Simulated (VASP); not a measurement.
# CH₂BrF: training a force field on the fly

CH₂BrF, molecule in box, 5 atoms in the cell. PBE, machine-learned force field trained on the fly; PAW potentials F, C, Br, H (PBE set).

## Input

INCAR.step1:
```
PREC     = Normal         # precision mode
ENCUT    = 400            # plane-wave cutoff, eV
EDIFF    = 1E-5           # SCF threshold, eV
LREAL    = False          # projectors in reciprocal space
ALGO     = Fast           # electronic algorithm
NELMIN   = 4            
NELM     = 100            # most SCF steps
ISYM     = 0            
ISMEAR   = 0              # smearing method
SIGMA    = 0.05           # smearing width, eV
LWAVE    = False          # write WAVECAR
LCHARG   = False          # write CHGCAR
IBRION   = 0              # ionic algorithm
ISIF     = 2              # what is computed and relaxed
TEBEG    = 300          
POTIM    = 0.7            # step
RANDOM_SEED= 320623 0 0   
MDALGO   = 1            
ANDERSEN_PROB= 0.1          
NSW      = 160            # ionic steps
ML_LMLFF = True         
ML_MODE  = train        
ML_CTIFOR= 1E-6         
ML_WTSIF = 1E-10        
ML_NMDINT= 1            
ML_ICRITERIA= 0             
```

INCAR.step2, as INCAR.step1 but for:
```
- TEBEG = 300
- RANDOM_SEED = 320623 0 0
- MDALGO = 1
- ANDERSEN_PROB = 0.1
- NSW = 160
- ML_CTIFOR = 1E-6
- ML_NMDINT = 1
- ML_ICRITERIA = 0
+ TEBEG = 180
+ RANDOM_SEED = 464430 0 0
+ MDALGO = 3
+ LANGEVIN_GAMMA = 10 10 10 10
+ NSW = 2500
+ TEEND = 375
+ ML_CTIFOR = 0.02
+ ML_NMDINT = 2
```

INCAR.step3:
```
PREC     = Normal         # precision mode
ENCUT    = 400            # plane-wave cutoff, eV
EDIFF    = 1E-5           # SCF threshold, eV
LREAL    = False          # projectors in reciprocal space
ALGO     = Fast           # electronic algorithm
NELMIN   = 4            
NELM     = 100            # most SCF steps
ISYM     = 0            
ISMEAR   = 0              # smearing method
SIGMA    = 0.05           # smearing width, eV
LWAVE    = False          # write WAVECAR
LCHARG   = False          # write CHGCAR
ML_LMLFF = True         
ML_MODE  = refit         
```

INCAR.step4:
```
PREC     = Normal         # precision mode
ENCUT    = 400            # plane-wave cutoff, eV
ISYM     = 0            
ISMEAR   = 0              # smearing method
SIGMA    = 0.05           # smearing width, eV
LWAVE    = False          # write WAVECAR
LCHARG   = False          # write CHGCAR
ML_LMLFF = True         
ML_MODE  = run          
NWRITE   = 2            
IBRION   = -1             # ionic algorithm
NSW      = 0              # ionic steps
```

INCAR.step5:
```
PREC     = Normal         # precision mode
ENCUT    = 400            # plane-wave cutoff, eV
EDIFF    = 1E-5           # SCF threshold, eV
LREAL    = False          # projectors in reciprocal space
ALGO     = Fast           # electronic algorithm
NELMIN   = 4            
NELM     = 100            # most SCF steps
ISYM     = 0            
ISMEAR   = 0              # smearing method
SIGMA    = 0.05           # smearing width, eV
LWAVE    = False          # write WAVECAR
LCHARG   = False          # write CHGCAR
```

INCAR.step6:
```
PREC     = Normal         # precision mode
ENCUT    = 400            # plane-wave cutoff, eV
ISYM     = 0            
ISMEAR   = 0              # smearing method
SIGMA    = 0.05           # smearing width, eV
LWAVE    = False          # write WAVECAR
LCHARG   = False          # write CHGCAR
ML_LMLFF = True         
ML_MODE  = run          
NWRITE   = 0            
IBRION   = 2              # ionic algorithm
NSW      = 300            # ionic steps
EDIFFG   = -2E-4          # ionic threshold
ISIF     = 2              # what is computed and relaxed
```

INCAR.step9, as INCAR.step6 but for:
```
- IBRION = 2
- NSW = 300
- EDIFFG = -2E-4
- ISIF = 2
+ IBRION = 5
+ NFREE = 2
+ POTIM = 0.01
+ NSW = 1
```

KPOINTS:
```
k-points
0
Gamma
  1 1 1
```

POSCAR.step1:
```
H2CBrF
1.0
    8.5000000000      0.0000000000      0.0000000000
    0.0000000000      8.0000000000      0.0000000000
    0.0000000000      0.0000000000      8.0000000000
F C Br H
1 1 1 2
Direct
    0.6241764800      0.6177687500      0.5066624900
    0.5610117700      0.4630937500      0.4958625000
    0.3616117600      0.4698687400      0.3793875000
    0.6383882400      0.3822312500      0.4237375000
    0.5375176500      0.4149937500      0.6206125000
```

Commands (each step's output is kept before the next begins):
```
cat potpaw_PBE.64/F/POTCAR potpaw_PBE.64/C/POTCAR potpaw_PBE.64/Br/POTCAR potpaw_PBE.64/H/POTCAR > POTCAR
cp INCAR.step1 INCAR
cp POSCAR.step1 POSCAR
mpirun -np 4 vasp_gam > vasp.out
cp ML_ABN ../ML_AB
cp CONTCAR POSCAR
cp ../ML_AB ML_AB
cp INCAR.step2 INCAR
mpirun -np 4 vasp_gam > vasp.out
cp ML_ABN ../ML_AB
cp CONTCAR POSCAR
cp ../ML_AB ML_AB
cp INCAR.step3 INCAR
mpirun -np 4 vasp_gam > vasp.out
cp ML_FFN ../ML_FF
cp ../ML_FF ML_FF
rm ML_AB
cp INCAR.step4 INCAR
mpirun -np 4 vasp_gam > vasp.out
cp INCAR.step5 INCAR
mpirun -np 4 vasp_gam > vasp.out
cp INCAR.step6 INCAR
mpirun -np 4 vasp_gam > vasp.out
cp CONTCAR ../POSCAR.min
cp CONTCAR POSCAR
cp INCAR.step5 INCAR
mpirun -np 4 vasp_gam > vasp.out
cp INCAR.step4 INCAR
mpirun -np 4 vasp_gam > vasp.out
cp INCAR.step9 INCAR
mpirun -np 4 vasp_gam > vasp.out
# HESSEMAT: energy, positions and Cartesian Hessian from this step
cp HESSEMAT ../HESSEMAT
```

## Result

- Force error of the fit (eV/Å): 0.023
- Energy error of the fit (eV/atom): 0.0004
- DFT steps: 176

The training runs are MD at 180 to 375 K, 1.9 ps in all.

Between the relaxed minimum and a frame of the training run, the force field gives 0.189 eV and DFT 0.086 eV.

So the force field is off by 0.10 eV there.

ML_LOGFILE.step1:
```
# STATUS This line describes the overall status of each step.
# STATUS
# STATUS nstep ..... MD time step or input structure counter
# STATUS state ..... One-word description of step action
# STATUS             - "accurate"  (1) : Errors are low, force field is used
# STATUS             - "threshold" (2) : Errors exceeded threshold, structure is sampled from ab initio
# STATUS             - "learning"  (3) : Stored configurations are used for training force field
# STATUS             - "critical"  (4) : Errors are high, ab initio sampling and learning is enforced
# STATUS             - "predict"   (5) : Force field is used in prediction mode only, no error checking
# STATUS             - "predfast"  (6) : Prediction mode only, no error checking, no error estimates
# STATUS             - "interval"  (7) : Errors exceeded threshold, but too close to last sampling (ML_NMDINT)
# STATUS is ........ Integer representation of above one-word description (integer in parenthesis)
# STATUS doabin .... Perform ab initio calculation (T/F)
# STATUS iff ....... Force field available (T/F, False after startup hints to possible convergence problems)
[... 34 lines left out ...]
BEEF                  157   5.11465796E-06   4.28872975E-03   2.04107598E-03   1.00000000E-06   6.67327569E-02   4.31022042E-02
BEEF                  158   5.00582871E-06   4.33090755E-03   2.00401774E-03   1.00000000E-06   6.73427019E-02   4.37479759E-02
BEEF                  159   5.05258057E-06   4.56864400E-03   2.04376035E-03   1.00000000E-06   6.88789831E-02   4.50374657E-02
BEEF                  160   5.15528151E-06   4.81717684E-03   2.10916172E-03   1.00000000E-06   6.96290642E-02   4.59194966E-02
ERR                   157   6.71074082E-05   7.97455914E-03   2.86632448E+00
ERR                   158   6.61225817E-05   8.13763331E-03   2.88554975E+00
ERR                   159   6.41181537E-05   8.29927522E-03   2.91118778E+00
ERR                   160   6.27360443E-05   8.38841290E-03   2.95037627E+00
```

ML_LOGFILE.step2:
```
# STATUS This line describes the overall status of each step.
# STATUS
# STATUS nstep ..... MD time step or input structure counter
# STATUS state ..... One-word description of step action
# STATUS             - "accurate"  (1) : Errors are low, force field is used
# STATUS             - "threshold" (2) : Errors exceeded threshold, structure is sampled from ab initio
# STATUS             - "learning"  (3) : Stored configurations are used for training force field
# STATUS             - "critical"  (4) : Errors are high, ab initio sampling and learning is enforced
# STATUS             - "predict"   (5) : Force field is used in prediction mode only, no error checking
# STATUS             - "predfast"  (6) : Prediction mode only, no error checking, no error estimates
# STATUS             - "interval"  (7) : Errors exceeded threshold, but too close to last sampling (ML_NMDINT)
# STATUS is ........ Integer representation of above one-word description (integer in parenthesis)
# STATUS doabin .... Perform ab initio calculation (T/F)
# STATUS iff ....... Force field available (T/F, False after startup hints to possible convergence problems)
[... 34 lines left out ...]
BEEF                 2497   2.61597358E-05   5.92095366E-03   3.00332582E-03   2.00000000E-02   7.21007133E-02   4.23429500E-02
BEEF                 2498   2.30695473E-05   5.48041698E-03   2.61993364E-03   2.00000000E-02   7.14187968E-02   4.11863428E-02
BEEF                 2499   2.11850413E-05   5.27334583E-03   2.55160696E-03   2.00000000E-02   7.10506765E-02   4.06182844E-02
BEEF                 2500   2.05243897E-05   5.34412364E-03   2.71292099E-03   2.00000000E-02   7.11323925E-02   4.07394416E-02
ERR                     0   6.27329483E-05   8.38865180E-03   2.95088738E+00
ERR                    53   6.50231083E-05   8.14966570E-03   2.87487517E+00
ERR                  2429   6.69971556E-05   8.17534507E-03   2.89461254E+00
ERR                  2472   9.65069728E-05   8.27057236E-03   2.91866709E+00
```

ML_LOGFILE.step3:
```
# STATUS This line describes the overall status of each step.
# STATUS
# STATUS nstep ..... MD time step or input structure counter
# STATUS state ..... One-word description of step action
# STATUS             - "accurate"  (1) : Errors are low, force field is used
# STATUS             - "threshold" (2) : Errors exceeded threshold, structure is sampled from ab initio
# STATUS             - "learning"  (3) : Stored configurations are used for training force field
# STATUS             - "critical"  (4) : Errors are high, ab initio sampling and learning is enforced
# STATUS             - "predict"   (5) : Force field is used in prediction mode only, no error checking
# STATUS             - "predfast"  (6) : Prediction mode only, no error checking, no error estimates
# STATUS             - "interval"  (7) : Errors exceeded threshold, but too close to last sampling (ML_NMDINT)
# STATUS is ........ Integer representation of above one-word description (integer in parenthesis)
# STATUS doabin .... Perform ab initio calculation (T/F)
# STATUS iff ....... Force field available (T/F, False after startup hints to possible convergence problems)
[... 20 lines left out ...]
# BEEF bee_ave_stress ... Bayesian error estimate of stresses (average) (kB)
# BEEF              nstep       bee_energy    bee_max_force    bee_ave_force        threshold   bee_max_stress   bee_ave_stress
# BEEF                  2                3                4                5                6                7                8
# SPRSC This line shows the results of sparsification regarding the number
# SPRSC of reference structures and local reference configurations.
# SPRSC
STATUS                  0  learning  3      T      F         0         0
STATUS                  1  accurate  1      F      T         1         1
SPRSC                   0       175       175 F         42        42 C         55        55 Br        45        45 H         87        87
ERR                     0   3.80563559E-04   2.30855208E-02   1.15655961E-01
```

Limits: the nuclei move classically; the refit leaves out ML_WTSIF, which the training sets, so it also fits the stress of the vacuum and its force errors grow; set it there too.

VASP 6.6.1 took 188 s on 4 cores (AMD EPYC 9R45 (Zen 5)), a shared host.
